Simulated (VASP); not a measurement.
```
CELL_PARAMETERS angstrom
      0.00000     2.20078     2.20078
      2.20078     0.00000     2.20078
      2.20078     2.20078     0.00000
ATOMIC_POSITIONS crystal
  Ta 0.00000 0.00000 0.00000
  C  0.50000 0.50000 0.50000
```

Computed with SCAN meta-GGA, VASP's PBE PAW potentials (set 64) (plane waves; VASP). Run with 520 eV cut-off, 14×14×14 Γ-centred mesh, first-order Methfessel-Paxton smearing of 0.10 eV, potentials Ta_pv C.

Q: The job: TaC (rock salt), 2 atoms, SCAN, static run, 520 eV, 14×14×14 Γ-centred mesh. Roughly how much core time does it take on a busy server core?

A: About 3 core-minutes (one run on a shared machine, a rough figure). It had 104 irreducible k-points, 11 bands, up to 588 plane waves and 22 electronic steps.

The compound is TaC in the rock salt structure. This cell is one point of a volume scan, at 0.97 of the reference volume.
